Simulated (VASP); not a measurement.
Calculation: PBE GGA, VASP's PBE PAW potentials (set 64) (plane waves; VASP 6.6.1).

Input for VASP

### INCAR
```
ALGO=Normal
EDIFF=1E-6
EDIFFG=-0.01
ENCUT=400
GGA=PE
IBRION=2
ISIF=3
ISMEAR=1
LASPH=.TRUE.
LCHARG=.FALSE.
LMAXMIX=6
LREAL=.FALSE.
LWAVE=.FALSE.
NELM=100
NSW=60
PREC=Accurate
SIGMA=0.1
SYSTEM=Yb
```

File POSCAR:
```
Yb
1
   -0.0000000000     2.7128181680     2.7128181680
    2.7128181680    -0.0000000000     2.7128181680
    2.7128181680     2.7128181680     0.0000000000
Yb
1
Direct
  0.0000000000   0.0000000000   0.0000000000
```

### KPOINTS
```
Automatic mesh
0
Gamma
11 11 11
0 0 0
```

POTCAR, in this order: Yb_2 (PBE.64 set). Program: vasp_std.

Output of the run:

OSZICAR:
```
       N       E                     dE             d eps       ncg     rms          rms(c)
DAV:   1     0.168017784619E+01    0.16802E+01   -0.38672E+03   968   0.709E+02
DAV:   2    -0.143187136599E+01   -0.31120E+01   -0.30334E+01  1080   0.410E+01
DAV:   3    -0.145457488539E+01   -0.22704E-01   -0.22686E-01  1336   0.392E+00
DAV:   4    -0.145462335860E+01   -0.48473E-04   -0.48473E-04  1208   0.140E-01
DAV:   5    -0.145462337573E+01   -0.17128E-07   -0.17131E-07  1216   0.309E-03    0.770E+00
DAV:   6    -0.146311731264E+01   -0.84939E-02   -0.11073E-03  1104   0.312E-01    0.461E+00
DAV:   7    -0.146790388665E+01   -0.47866E-02   -0.23856E-03  1080   0.485E-01    0.529E-02
DAV:   8    -0.146790824170E+01   -0.43551E-05   -0.56522E-05  1056   0.741E-02    0.152E-02
DAV:   9    -0.146790995586E+01   -0.17142E-05   -0.57970E-06  1240   0.242E-02    0.347E-03
DAV:  10    -0.146790899418E+01    0.96168E-06   -0.23169E-06   960   0.121E-02
   1 F= -.14679090E+01 E0= -.14679244E+01  d E =-.146791E+01
       N       E                     dE             d eps       ncg     rms          rms(c)
DAV:   1    -0.146798638533E+01   -0.76429E-04   -0.11593E-03   912   0.287E-01    0.342E-02
DAV:   2    -0.146794411249E+01    0.42273E-04   -0.34653E-05   928   0.536E-02    0.199E-02
DAV:   3    -0.146792402444E+01    0.20088E-04   -0.48796E-05  1008   0.570E-02    0.814E-03
DAV:   4    -0.146792412505E+01   -0.10061E-06   -0.44911E-07   592   0.748E-03
   2 F= -.14679241E+01 E0= -.14679445E+01  d E =-.151309E-04
```

File OUTCAR:
```
------------------------ aborting loop because EDIFF is reached ----------------------------------------
  FORCE on cell =-STRESS in cart. coord.  units (eV):
  Direction    XX          YY          ZZ          XY          YZ          ZX
  --------------------------------------------------------------------------------------
  Total       -0.0054842     -0.0054842     -0.0054842     -0.0000000     -0.0000000      0.0000000
  in kB       -0.2203826     -0.2203826     -0.2203826     -0.0000000     -0.0000000      0.0000000
  external PRESSURE =      -0.2203826 kB  Pullay stress =       0.0000000 kB
  volume of cell :       39.87
      direct lattice vectors                 reciprocal lattice vectors
    -0.000000000  2.711473264  2.711473264    -0.184401597  0.184401597  0.184401597
     2.711473264 -0.000000000  2.711473264     0.184401597 -0.184401597  0.184401597
     2.711473264  2.711473264  0.000000000     0.184401597  0.184401597 -0.184401597
 POSITION                                       TOTAL-FORCE (eV/Angst)
 -----------------------------------------------------------------------------------
      2.71147      2.71147      0.00000         0.000000      0.000000     -0.000000
 -----------------------------------------------------------------------------------
    total drift:                                0.000000      0.000000     -0.000000
  FREE ENERGIE OF THE ION-ELECTRON SYSTEM (eV)
  ---------------------------------------------------
  free  energy   TOTEN  =        -1.4679241250 eV

  energy  without entropy=       -1.4679852601  energy(sigma->0) =       -1.46794450

 reached required accuracy - stopping structural energy minimisation
```
(Selected blocks of OUTCAR.)

### CONTCAR
```
Yb
   1.00000000000000
    -0.0000000000000000    2.7114732638049266    2.7114732638049266
     2.7114732638049266   -0.0000000000000000    2.7114732638049266
     2.7114732638049266    2.7114732638049266    0.0000000000000000
  Yb
     1
Direct
     0.0000000000000000    0.0000000000000000    1.0000000000000000
```

The 4f electrons are frozen in the core of the potential, which treats Yb as divalent, so the 4f levels are missing from the bands. The 4f shell of divalent Yb is full and carries no moment.

The compound is Yb in the fcc structure. This run relaxes it. Symmetry was kept, so distortions that lower it aren't found. The start is the result of an earlier pass.
